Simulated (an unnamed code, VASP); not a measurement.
# Cross-check of Ta between VASP and the unnamed code

One calculation is typed for both programs; each brings its own data sets. How far apart do they land? The cell is taken from a series of runs on this material, whose earlier steps may have relaxed, scaled, displaced or heated it; both programs get it as it stands.

Program: the unnamed code. Level of theory: plane waves, with VASP 6.6.1 beside it; PBE. Results are calculated unless marked as measured.

**1. The starting structure**

The cell holds 5 atoms: 5 Ta. Cell: a = 2.858 Å, b = 2.858 Å, c = 22.334 Å, α = 90.0°, β = 90.0°, γ = 70.5°. Vacuum lies along c.

**2. VASP: single point, PBE**

With cell and atoms fixed, the geometry can't cause a difference; cores, projectors, grids and the points listed under the comparison can.

Lines of VASP's logs that name or quote its potential files are left out.

Contents of INCAR:

```
SYSTEM = Ta
PREC = Accurate
ENCUT = 400
EDIFF = 1E-06
NELM = 120
ISMEAR = 0
SIGMA = 0.1
LREAL = .FALSE.
ALGO = Normal
GGA = PE
NBANDS = 34
LASPH = .TRUE.
LORBIT = 11
LWAVE = .FALSE.
LCHARG = .FALSE.
ISIF = 2
LDIPOL = .TRUE.
IDIPOL = 3
DIPOL = 0.5 0.5 0.5
LVHAR = .TRUE.
GGA_COMPAT = .FALSE.
NELMDL = -8
KPAR = 2
```

Contents of POSCAR:

```
Ta
1.0
    1.6500000000      2.3334500000      0.0000000000
   -1.6500000000      2.3334500000      0.0000000000
    0.0000000000      0.0000000000     22.3338100000
Ta
5
Direct
    0.0000000000      0.0000000000      0.2910390000
    0.5000000000      0.5000000000      0.3955190000
    0.0000000000      0.0000000000      0.5000000000
    0.5000000000      0.5000000000      0.6044810000
    0.0000000000      0.0000000000      0.7089610000
```

Contents of KPOINTS:

```
Automatic mesh
0
Gamma
6 6 1
0 0 0
```

PAW data sets: Ta_pv (PBE family, release 64).

On the command line:

```
$ mpirun -np 2 vasp_std
```

Numbers of over 12 decimals in the logs are rounded to 6 here.

The program printed:

```text
[banner, memory and clock lines left out]
running    2 mpi-ranks, on    1 nodes
 distrk:  each k-point on    1 cores,    2 groups
 distr:  one band on    1 cores,    1 groups

 POSCAR found type information on POSCAR Ta
 POSCAR found :  1 types and       5 ions
 LDA part: xc-table for (Slater+PW92), standard interpolation
 POSCAR, INCAR and KPOINTS ok, starting setup
 FFT: planning ... GRIDC
 FFT: planning ... GRID_SOFT
 FFT: planning ... GRID
 WAVECAR not read
 entering main loop
       N       E                     dE             d eps       ncg     rms          rms(c)
DAV:   1     0.437982502794E+03    0.43798E+03   -0.28390E+04  1092   0.124E+03
DAV:   2    -0.408818752900E+02   -0.47886E+03   -0.47117E+03  1016   0.380E+02
DAV:   3    -0.607116881967E+02   -0.19830E+02   -0.19189E+02  1202   0.676E+01
DAV:   4    -0.614251728405E+02   -0.71348E+00   -0.70527E+00  1264   0.113E+01
DAV:   5    -0.614489153224E+02   -0.23742E-01   -0.23698E-01  1284   0.169E+00
DAV:   6    -0.614499105344E+02   -0.99521E-03   -0.99458E-03  1288   0.288E-01
DAV:   7    -0.614499452745E+02   -0.34740E-04   -0.34730E-04  1322   0.461E-02
DAV:   8    -0.614499471839E+02   -0.19094E-05   -0.19090E-05  1096   0.848E-03    0.293E+01
DAV:   9    -0.767812143609E+02   -0.15331E+02   -0.18756E+02  1324   0.555E+01    0.196E+01
DAV:  10    -0.638499883383E+02    0.12931E+02   -0.26237E+02  1274   0.384E+01    0.161E+01
DAV:  11    -0.578539720130E+02    0.59960E+01   -0.39314E+01  1166   0.204E+01    0.597E+00
DAV:  12    -0.566836774648E+02    0.11703E+01   -0.73634E+00  1210   0.971E+00    0.222E+00
DAV:  13    -0.567052491235E+02   -0.21572E-01   -0.40201E-01  1158   0.279E+00    0.171E+00
DAV:  14    -0.567087496587E+02   -0.35005E-02   -0.68311E-02  1230   0.159E+00    0.140E+00
[...]
DAV:  21    -0.566752561776E+02   -0.89283E-05   -0.83353E-05  1066   0.451E-02    0.152E-02
DAV:  22    -0.566752814199E+02   -0.25242E-04   -0.10907E-04  1062   0.490E-02    0.113E-02
DAV:  23    -0.566753064864E+02   -0.25066E-04   -0.23608E-05   906   0.229E-02    0.513E-03
DAV:  24    -0.566753467645E+02   -0.40278E-04   -0.68864E-06   914   0.928E-03    0.300E-03
DAV:  25    -0.566753603986E+02   -0.13634E-04   -0.90070E-07   662   0.568E-03    0.154E-03
DAV:  26    -0.566753758888E+02   -0.15490E-04   -0.12257E-06   606   0.338E-03    0.105E-03
DAV:  27    -0.566753794629E+02   -0.35741E-05   -0.39185E-07   606   0.210E-03    0.447E-04
DAV:  28    -0.566753799326E+02   -0.46969E-06   -0.65429E-08   550   0.997E-04
   1 F= -.56675380E+02 E0= -.56652864E+02  d E =-.450316E-01
```

Parts of OUTCAR (step 2):

```text
ion  position               nearest neighbor table
   1  0.000  0.000  0.291-   2 2.86   2 2.86   2 3.30   2 3.30
   2  0.500  0.500  0.396-   1 2.86   1 2.86   3 2.86   3 2.86   1 3.30   1 3.30   3 3.30   3 3.30

  LATTYP: Found a base centered orthorhombic cell.
 ALAT       =     3.3000000000
 B/A-ratio  =     1.4142121212
 C/A-ratio  =     6.7678212121

 Subroutine GETGRP returns: Found  8 space group operations
 (whereof  8 operations were pure point group operations)

The static configuration has the point symmetry D_2h.

 Found     13 irreducible k-points:

   k-points           NKPTS =     13   k-points in BZ     NKDIM =     13   number of bands    NBANDS=     34

   dimension x,y,z NGX =    20 NGY =   20 NGZ =  150
   dimension x,y,z NGXF=    40 NGYF=   40 NGZF=  300

   ENCUT  =  400.0 eV  29.40 Ry    5.42 a.u.   4.66  4.66 36.42*2*pi/ulx,y,z

   NELECT =      55.0000    total number of electrons

 k-points in reciprocal lattice and weights: Automatic mesh
   0.00000000  0.00000000  0.00000000       0.028
   0.16666667  0.00000000  0.00000000       0.111
   0.33333333  0.00000000  0.00000000       0.111
   0.50000000  0.00000000  0.00000000       0.056
   0.16666667  0.16666667  0.00000000       0.056
   0.33333333  0.16666667  0.00000000       0.111
   0.50000000  0.16666667  0.00000000       0.111
  -0.33333333  0.16666667  0.00000000       0.111
  -0.16666667  0.16666667  0.00000000       0.056
   0.33333333  0.33333333  0.00000000       0.056
   0.50000000  0.33333333  0.00000000       0.111
  -0.33333333  0.33333333  0.00000000       0.056
   0.50000000  0.50000000  0.00000000       0.028

 dipolmoment           0.000000      0.000000     -0.000000 electrons x Angstroem

 average (electrostatic) potential at core
       1 -41.6432       2 -41.2116       3 -41.2012       4 -41.2116       5 -41.6432

 E-fermi :   0.7640

 k-point     1 :       0.0000    0.0000    0.0000
  band No.  band energies     occupation
    ...
     22      -0.4232      2.00000
     23       0.0761      2.00000
     24       0.3984      2.00000
     25       0.4035      2.00000
     26       0.7060      1.58858
     27       1.0101      0.00050
     28       1.1874      0.00000
     29       1.2514      0.00000
     30       1.3846      0.00000
     31       1.7780      0.00000
    ...

 k-point     2 :       0.1667    0.0000    0.0000
  band No.  band energies     occupation
    ...
     24       0.0936      2.00000
     25       0.1393      2.00000
     26       0.4828      1.99993
     27       0.5862      1.98808
     28       0.7672      0.96397
     29       0.8535      0.20570
     30       1.0222      0.00026
     31       1.9425      0.00000
     32       2.0824      0.00000
     33       3.2363      0.00000
    ...

 k-point     3 :       0.3333    0.0000    0.0000
  band No.  band energies     occupation
    ...
     26       0.1335      2.00000
     27       0.3445      2.00000
     28       0.5564      1.99668
     29       0.7007      1.62953
     30       0.8098      0.51710
     31       3.3559      0.00000
     32       3.3679      0.00000
     33       3.9023      0.00000
     34       4.2654      0.00000

  Total       -1.8540836     -2.1976082     -1.4049484     -0.0000000      0.0000000      0.0000000
  in kB      -17.2728755    -20.4731931    -13.0886754     -0.0000000      0.0000000      0.0000000
  external PRESSURE =     -16.9449147 kB  Pullay stress =       0.0000000 kB

  energy-cutoff  :      400.00
  volume of cell :      171.98
      direct lattice vectors                 reciprocal lattice vectors
     1.650000000  2.333450000  0.000000000     0.303030303  0.214275001  0.000000000
    -1.650000000  2.333450000  0.000000000    -0.303030303  0.214275001  0.000000000
     0.000000000  0.000000000 22.333810000     0.000000000  0.000000000  0.044775164

 POSITION                                       TOTAL-FORCE (eV/Angst)
 -----------------------------------------------------------------------------------
      0.00000      0.00000      6.50001         0.000000     -0.000000      0.331386
      0.00000      2.33345      8.83345         0.000000     -0.000000     -0.373334
      0.00000      0.00000     11.16690         0.000000      0.000000      0.000000
      0.00000      2.33345     13.50036         0.000000     -0.000000      0.373334
      0.00000      0.00000     15.83380         0.000000      0.000000     -0.331386
 -----------------------------------------------------------------------------------
    total drift:                                0.000000     -0.000000     -0.000000

  FREE ENERGIE OF THE ION-ELECTRON SYSTEM (eV)
  ---------------------------------------------------
  free  energy   TOTEN  =       -56.6753799326 eV

  energy  without entropy=      -56.6303483603  energy(sigma->0) =      -56.65286415

 vacuum level on the upper side and lower side of the slab         5.612         5.612

 total charge
# of ion       s       p       d       tot
------------------------------------------
    1        0.375   6.089   2.372   8.836
    2        0.372   6.179   2.371   8.922
    3        0.373   6.182   2.371   8.926
    4        0.372   6.179   2.371   8.922
    5        0.375   6.089   2.372   8.836
--------------------------------------------------
tot          1.866  30.719  11.857  44.441

[... 3 further parts left out ...]
```

This run has no spin polarisation. Its electron count is odd, so without a moment it is a metal by construction.

**3. The unnamed code: single point, PBE**

The unnamed code runs on its default PAW (the set named soft_2) files.

The same cell, functional, mesh and smearing now go to the unnamed code, which takes its cutoff from its data sets.

Contents of input.yaml:

```yaml
crystal:
  lattice:
    - [1.65, 2.33345, 0.0]
    - [-1.65, 2.33345, 0.0]
    - [0.0, 0.0, 22.33381]
  atoms:
    - { symbol: Ta, position: [0.0, 0.0, 0.291039] }
    - { symbol: Ta, position: [0.5, 0.5, 0.395519] }
    - { symbol: Ta, position: [0.0, 0.0, 0.5] }
    - { symbol: Ta, position: [0.5, 0.5, 0.604481] }
    - { symbol: Ta, position: [0.0, 0.0, 0.708961] }
  periodic: [true, true, false]
kpoints:
  mp_grid: { grid: [6, 6, 1] }
hamiltonian:
  xc: pbe
scf:
  occupations: { method: gaussian, width: 0.1 }
output:
  forces: true
  stress: true
  eigenvalues: true
```

On the command line:

```
$ dft run input.yaml --threads 8 --pin off --max-ram 14336MiB --backend cpu --events-out ev --progress --plain --runs-dir out
```

The program printed:

```text
Warning: crystal.periodic: the lattice vector that does not repeat stood 0.000° off the slab's normal, 22.334 Å along it as the deck builds it. The run solves the slab on a vector along the normal, 42.468 Å long, with every atom where it was (on the deck's vector they left 13.00 Å outside them, and the widest stretch free of ions among them is 2.33 Å). A fractional position that the run reports is one of the run's ce [...]
crystal.periodic: the lattice vector that does not repeat stood 0.000° off the slab's normal, 22.334 Å along it as the deck builds it. The run solves the slab on a vector along the normal, 42.468 Å long, with every atom where it was (on the deck's vector they left 13.00 Å outside them, and the widest stretch free of ions among them is 2.33 Å). A fractional position that the run reports is one of the run's cell, which [...]
Engine: dft, aarch64-unknown-linux-gnu
Pseudopotentials: kind: paw
Pseudopotential: Ta, paw, valence charge 13, recommended cutoff 420 eV (normal), Ta.paw
Functional definition: PBE
  parameter kappa = 0.804
  parameter beta = 0.066725
  exchange = pbe_x(kappa = kappa, mu = beta*pi^2/3)
  correlation = pbe_c(beta = beta)
Crystal: 5 atoms, lattice volume = 327.017 Å³
Basis set: ecut = 420 eV, 6419 PW (Γ), exchange–correlation on 40×40×576 points (8 copies of the dense FFT grid, shifted against one another)
Bands: 39, of which v1, the nominal top of the filled ones, is band 33 counted from 1 (32 counted from 0)
Symmetry: 8 space group operations
Space group: Cmmm (ITA 65), of the structure as read, at distance tolerance 6.9e-5 Å
k-points: 13 of 36
Non-local potential: Ta, projectors of the file, l = 0: 3, l = 1: 2, l = 2: 2, l = 3: 1
PAW form: soft (Blöchl's): semilocal exchange-correlation on the pseudo side does not see the compensation charge
PAW one-centre angular grid: Ta, 590 points (default); XC on 64 Gauss nodes
Initial density: superposition of atomic densities (neutral atoms: chi_scale 0, normalization atom), corrected by the library's trained network
Initial wavefunctions: pseudopotential atomic-orbital guess
Functional: x = pbe(κ = 0.804, μ = 0.219515), c = pbe(β = 0.066725)
SCF iter   1: F=—  HF=-49658.955195 eV  |F-HF|=—  |Δ(HF+E_count)|=         —  Δρ=7.73e-3  dr2=5.89e0  ethr=1.77e-3  ⟨swp⟩=14.8  Hψ=3634  notcnv=0
preconditioner: auto → LDOS  [metal: Δε(μ)=0.011 eV  Ē_g=3.784 eV  σ=0.100 eV  W_gap=0.06  n_scr=28 (ndim 8)  ℏωp=10.3 eV  f_vac=0.671  D(μ)=10.12/eV (n_scr^D=50)  β→1.0]
SCF iter   2: F=—  HF=-49658.855128 eV  |F-HF|=—  |Δ(HF+E_count)|=   1.00e-1  Δρ=2.48e-3  dr2=1.13e-1  ethr=1.77e-3  ⟨swp⟩=3.4  Hψ=674  notcnv=0  defer=4
SCF iter   3: F=—  HF=-49658.854894 eV  |F-HF|=—  |Δ(HF+E_count)|=   2.34e-4  Δρ=8.18e-4  dr2=1.84e-2  ethr=1.74e-4  ⟨swp⟩=2.2  Hψ=725  notcnv=0  defer=11
SCF iter   4: F=—  HF=-49658.855170 eV  |F-HF|=—  |Δ(HF+E_count)|=   2.77e-4  Δρ=1.63e-4  dr2=1.68e-4  ethr=2.83e-5  ⟨swp⟩=2.2  Hψ=633  notcnv=0  defer=11
SCF iter   5: F=—  HF=-49658.855211 eV  |F-HF|=—  |Δ(HF+E_count)|=   4.08e-5  Δρ=6.71e-5  dr2=2.18e-5  ethr=2.58e-7  ⟨swp⟩=4.8  Hψ=1329  notcnv=0  defer=11
SCF iter   6: F=—  HF=-49658.855194 eV  |F-HF|=—  |Δ(HF+E_count)|=   1.77e-5  Δρ=2.51e-5  dr2=2.76e-6  ethr=3.35e-8  ⟨swp⟩=3.5  Hψ=1118  notcnv=0  defer=10
SCF iter   7: F=—  HF=-49658.855195 eV  |F-HF|=—  |Δ(HF+E_count)|=   1.64e-6  Δρ=1.05e-5  dr2=5.89e-7  ethr=4.25e-9  ⟨swp⟩=3.6  Hψ=1224  notcnv=0  defer=10
SCF iter   8: F=-49658.855196 eV  HF=-49658.855196 eV  |F-HF|=7.43e-8  |Δ(HF+E_count)|=   3.35e-7  Δρ=3.46e-6  dr2=8.58e-8  ethr=1.54e-10  ⟨swp⟩=19.2  Hψ=3694  notcnv=0
SCF 1 converged in 8 iterations: F = -49658.855196 eV  dr2 = 8.58e-8
  greatest PAW one-centre occupation: 0.999 electrons in one spin orbital (limit 2), on the Ta atom at site 4 (counted from 0), in its partial waves of l = 0
SCF converged after 8 iterations
Free energy (F): -49658.855196 eV
Harris-Foulkes:  -49658.855196 eV  (|F-HF|=7.43e-8)
Internal energy: -49658.810203 eV  (E = F + TS)
E sigma→0 (E₀):  -49658.832699 eV
Entropy (-TS):   -0.044992 eV (-8.998 meV/atom)
Fermi energy:    -4.848030 eV
--- Per-component energies (eV) ---
  E_band       = -2049.156351
  E_kinetic    = 1823.808075
  E_local      = -339049.160822  (includes V_loc(G=0)·N_el)
  E_nonlocal   = 74.271248
  E_hartree    = 168340.572363
  E_xc         = -1088.615871
  E_vxc        = -1015.312050  (∫ρ·V_xc dr)
  E_paw        = -41982.516781  (= ΣΔE_a)
  E_vpaw       = -563.844036  (= ΣTr[D̂ρ^β])
  E_aug_tail   = 0.000747  (compensation charges beyond the density's cutoff)
  E_ewald      = 162222.830837
  E_smearing   = -0.044992  (= −TS)
  E_closure    = -0.000000  (closes the sum)
  Σ components = -49658.855196   (vs F -49658.855196, Δ=0.00e0)
--- Forces (eV/Å), atoms counted from 1 ---
  atom   1  Ta     0.00000000     0.00000000     0.33412590
  atom   2  Ta     0.00000000     0.00000000    -0.36645650
  atom   3  Ta     0.00000000     0.00000000     0.00000000
  atom   4  Ta     0.00000000     0.00000000     0.36645650
  atom   5  Ta     0.00000000     0.00000000    -0.33412590
  max |Σ_I F_I| component: 1.58e-30 eV/Å
--- 2D stress c σ (N/m, compression-positive) ---
       -3.897858       0.000000       0.000000
        0.000000      -4.634357       0.000000
        0.000000       0.000000       0.000000
  P = ½ c Tr σ = -4.2661 N/m
--- Band table (eV; the first three rows and the last of 13) ---
  k-point 0: bands = [... 29 lower, -5.2070, -4.9076, -4.6018, -4.4260, -4.3618, -4.2281, -3.8336, -3.6316, ... 2 higher]
  k-point 1: bands = [... 29 lower, -5.4723, -5.1293, -5.0269, -4.8448, -4.7586, -4.5912, -3.6686, -3.5284, ... 2 higher]
  k-point 2: bands = [... 29 lower, -5.7848, -5.4783, -5.2684, -5.0557, -4.9125, -4.8031, -2.2542, -2.2417, ... 2 higher]
  k-point 12: bands = [... 29 lower, -5.1557, -5.0180, -3.6286, -3.0473, -3.0322, -2.7505, -2.4657, -1.7803, ... 2 higher]
```

Elapsed: 3.8 s, on 8 threads of Arm Neoverse N1, shared host; peak memory 0.95 GiB.

Reading the cycles: dr2 is the Hartree energy of the density residual (eV), the measure of convergence; HF is the Harris–Foulkes estimate of the energy, which meets the free energy F at convergence.

**4. Differences**

Known differences besides the potentials themselves: the unnamed code cuts the interaction across the vacuum, VASP repeats the sheet with a dipole correction (LDIPOL); the data sets hold 65 valence electrons in the unnamed code (on its default PAW (the set named soft_2) files) and 55 in VASP; the cutoff is 420 eV in the unnamed code and 400 eV in VASP. Total energies have different zeros and are not compared.

Forces (eV/Å; atoms numbered as in POSCAR):

| atom | unnamed code x, y, z | VASP x, y, z |
| --- | --- | --- |
| Ta1 | 0.000, 0.000, 0.334 | 0.000, 0.000, 0.331 |
| Ta2 | 0.000, 0.000, -0.366 | 0.000, 0.000, -0.373 |
| Ta3 | 0.000, 0.000, 0.000 | 0.000, 0.000, 0.000 |
| Ta4 | 0.000, 0.000, 0.366 | 0.000, 0.000, 0.373 |
| Ta5 | 0.000, 0.000, -0.334 | 0.000, 0.000, -0.331 |

The forces differ by 2.7 meV/Å r.m.s., which is 1.5 % of the r.m.s. force of 0.182 eV/Å (both taken over all components). Where the cell holds vacuum, a pressure given here is an average over it and none of the material.

**5. Summary of results**

| Property | Result |
| --- | --- |
| r.m.s. force difference (single point, PBE) | 2.7 meV/Å |

In words: The r.m.s. force difference is 2.7 meV/Å (single point, PBE), within the 12 meV/Å picked in this series as the mark of a large difference. The data sets hold unlike numbers of valence electrons (65 in the unnamed code and 55 in VASP), so part of the differences may come from the potentials. Such differences can come from data sets, numerical settings and the points named under the comparisons, not from the functional's error against experiment.

[Lines on the potential files, build, host, timing and source positions are cut from VASP's logs without a mark.]

[Logs are printed without paths, hosts, clocks, repeated set-up lines and the standing remarks that a program may print on its own settings, such as how far it seeks lower states.]

[Hosts, paths, dates, database ids (printed as entryN), source tags and the programs' standing remarks are cut or masked in the printed files.]

[VASP runs that did not converge can be left out without a line of their own.]
